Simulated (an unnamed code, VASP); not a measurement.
# Cross-check of ZrSeS (1T-ZrSSe 3 layers, AA) between VASP and the unnamed code, part 2 of 2

Wanted: the spread between two codes on one cell, functional and k mesh. The cell is taken from a series of runs on this material, whose earlier steps may have relaxed, scaled, displaced or heated it; both programs get it as it stands.

VASP 6.6.1 and the unnamed code.

So far: Starting point; the unnamed code: single point, PBE with D3(BJ); VASP: single point, PBE with D3(BJ).

### Step 3. VASP: single point, PBE with D3(BJ) (continued)

Level of this step: PBE with D3(BJ); plane waves and PAW (Se, Zr_sv, S) (VASP).

Numbers of over 12 decimals in the logs are rounded to 6 here.

OUTCAR, selected parts (step 3):

```text
ion  position               nearest neighbor table
   1  0.667  0.333  0.274-   4 2.70   4 2.70   4 2.70
   2  0.667  0.333  0.454-   5 2.69   5 2.69   5 2.69
   3  0.667  0.333  0.633-   6 2.69   6 2.69   6 2.69
   4  0.000  0.000  0.324-   7 2.55   7 2.55   7 2.55   1 2.70   1 2.70   1 2.70
   5  0.000  0.000  0.504-   8 2.55   8 2.55   8 2.55   2 2.69   2 2.69   2 2.69
   6  0.000  0.000  0.683-   9 2.55   9 2.55   9 2.55   3 2.69   3 2.69   3 2.69
   7  0.333  0.667  0.367-   4 2.55   4 2.55   4 2.55
   8  0.333  0.667  0.546-   5 2.55   5 2.55   5 2.55
   9  0.333  0.667  0.726-   6 2.55   6 2.55   6 2.55

  LATTYP: Found a hexagonal cell.
 ALAT       =     3.6906051496
 C/A-ratio  =     8.9032437653

 Subroutine GETGRP returns: Found  6 space group operations
 (whereof  6 operations were pure point group operations)

The static configuration has the point symmetry C_3v.

 Found     19 irreducible k-points:

   k-points           NKPTS =     19   k-points in BZ     NKDIM =     19   number of bands    NBANDS=     45

   dimension x,y,z NGX =    24 NGY =   24 NGZ =  216
   dimension x,y,z NGXF=    48 NGYF=   48 NGZF=  432

   ENCUT  =  400.0 eV  29.40 Ry    5.42 a.u.   6.02  6.02 53.58*2*pi/ulx,y,z

   NELECT =      72.0000    total number of electrons

 k-points in reciprocal lattice and weights: Automatic mesh
   0.00000000  0.00000000  0.00000000       0.007
   0.08333333 -0.00000000  0.00000000       0.042
   0.16666667 -0.00000000  0.00000000       0.042
   0.25000000  0.00000000  0.00000000       0.042
   0.33333333 -0.00000000  0.00000000       0.042
   0.41666667 -0.00000000  0.00000000       0.042
   0.50000000  0.00000000  0.00000000       0.021
   0.08333333  0.08333333  0.00000000       0.042
   0.16666667  0.08333333  0.00000000       0.083
[...]
0.33333333  0.25000000  0.00000000       0.083
   0.33333333  0.33333333  0.00000000       0.014

 dipolmoment           0.000000      0.000000     -0.003377 electrons x Angstroem

 average (electrostatic) potential at core
       1 -57.3140       2 -57.4016       3 -57.4059       4 -84.1893       5 -84.2065
       6 -84.2273       7 -90.9743       8 -90.9886       9 -90.9240

 E-fermi :   0.2883

 k-point     1 :       0.0000    0.0000    0.0000
  band No.  band energies     occupation
    ...
     32      -0.1132      2.00000
     33      -0.0121      1.99998
     34      -0.0121      1.99998
     35       0.0579      1.99973
     36       0.0579      1.99973
     37       1.2342      0.00000
     38       1.2342      0.00000
     39       1.2553      0.00000
     40       1.2553      0.00000
     41       1.2804      0.00000
    ...

 k-point     2 :       0.0833   -0.0000    0.0000
  band No.  band energies     occupation
    ...
     32      -0.4988      2.00000
     33      -0.3584      2.00000
     34      -0.2587      2.00000
     35      -0.2499      2.00000
     36      -0.1731      2.00000
     37       1.3006      0.00000
     38       1.3286      0.00000
     39       1.3538      0.00000
     40       1.5067      0.00000
     41       1.5309      0.00000
    ...

 k-point     3 :       0.1667   -0.0000    0.0000
  band No.  band energies     occupation
    ...
     32      -0.7534      2.00000
     33      -0.7166      2.00000
     34      -0.6383      2.00000
     35      -0.5551      2.00000
     36      -0.3391      2.00000
     37       1.2081      0.00000
     38       1.2173      0.00000
     39       1.2429      0.00000
     40       1.9963      0.00000
     41       2.0086      0.00000
    ...

 Edisp (eV)   -3.05915

  Total      -0.02805    -0.02805    -0.02323    -0.00000     0.00000     0.00000
  in kB      -0.11595    -0.11595    -0.09604    -0.00000     0.00000     0.00000
  external pressure =       -0.11 kB  Pullay stress =        0.00 kB

  energy-cutoff  :      400.00
  volume of cell :      387.59
      direct lattice vectors                 reciprocal lattice vectors
     3.690605150  0.000000000  0.000000000     0.270958274  0.156437832  0.000000000
    -1.845302575  3.196157815  0.000000000     0.000000000  0.312875664  0.000000000
     0.000000000  0.000000000 32.858357288     0.000000000  0.000000000  0.030433658

 POSITION                                       TOTAL-FORCE (eV/Angst)
 -----------------------------------------------------------------------------------
      1.84530      1.06539      9.00000         0.000000      0.000000     -0.015815
      1.84530      1.06539     14.90463        -0.000000      0.000000     -0.016047
      1.84530      1.06539     20.80416         0.000000      0.000000     -0.017380
      0.00000      0.00000     10.65124        -0.000000      0.000000      0.005031
      0.00000      0.00000     16.55018         0.000000     -0.000000      0.008431
      0.00000      0.00000     22.45115         0.000000     -0.000000      0.006697
      0.00000      2.13077     12.05565         0.000000     -0.000000      0.011041
      0.00000      2.13077     17.95546         0.000000      0.000000      0.007935
      0.00000      2.13077     23.85836        -0.000000     -0.000000      0.010108
 -----------------------------------------------------------------------------------
    total drift:                               -0.000001      0.000000      0.000283

  FREE ENERGIE OF THE ION-ELECTRON SYSTEM (eV)
  ---------------------------------------------------
  free  energy   TOTEN  =       -64.4794588767 eV

  energy  without entropy=      -64.4794566896  energy(sigma->0) =      -64.47945778

 vacuum level on the upper side and lower side of the slab         5.774         5.825

 total charge
# of ion       s       p       d       tot
------------------------------------------
    1        1.465   2.394   0.028   3.888
    2        1.467   2.394   0.030   3.891
    3        1.467   2.394   0.030   3.891
    4        2.171   6.017   1.467   9.656
    5        2.171   6.017   1.472   9.660
    6        2.171   6.017   1.465   9.654
    7        1.346   2.416   0.000   3.762
    8        1.346   2.416   0.000   3.761
    9        1.344   2.419   0.000   3.763
--------------------------------------------------
tot         14.947  32.484   4.493  51.924

[... 3 further parts left out ...]
```

### Step 4. Side by side

Known differences besides the potentials themselves: the data sets hold 102 valence electrons in the unnamed code (on its default PAW (the set named soft_2) files) and 72 in VASP; the cutoff is 420 eV in the unnamed code and 400 eV in VASP. Total energies have different zeros and are not compared.

Both answers:

```
              quantity  unnamed  VASP  difference
gap on the k mesh (eV)   0.483  0.477      +0.006
```

A gap on the mesh is an upper bound, since the band edges may lie between its points. Where the cell holds vacuum, a pressure given here is an average over it and none of the material.

### Step 5. What came out

```
difference in gap on the k mesh (single point, PBE with D3(BJ)) : 0.0059 eV
```

In words: The difference in gap on the k mesh is 0.0059 eV (single point, PBE with D3(BJ)), within the 0.08 eV picked in this series as the mark of a large difference. The data sets hold unlike numbers of valence electrons (102 in the unnamed code and 72 in VASP), so part of the differences may come from the potentials. Such differences can come from data sets, numerical settings and the points named under the comparisons, not from the functional's error against experiment.

What the underlying runs cost (ZrSeS, 9 atoms, k-mesh 12×12×1), on shared hosts:

| program | run | level | cutoff | hardware | wall time |
| --- | --- | --- | --- | --- | --- |
| VASP | SCF | PBE+D3(BJ) | 400 eV | 2 MPI ranks of AMD EPYC 7R43 (Zen 3) | not given |
| unnamed code | SCF, bands and DOS | PBE-D3(BJ) | 420 eV | 4 threads of Intel Xeon at 2.50GHz (Skylake/Cascade Lake) | 53 s |

[Lines on the potential files, build, host, timing and source positions are cut from VASP's logs without a mark.]

[Logs are printed without paths, hosts, clocks, repeated set-up lines and the standing remarks that a program may print on its own settings, such as how far it seeks lower states.]

[Hosts, paths, dates, database ids (printed as entryN), source tags and the programs' standing remarks are cut or masked in the printed files.]

[VASP runs that did not converge can be left out without a line of their own.]
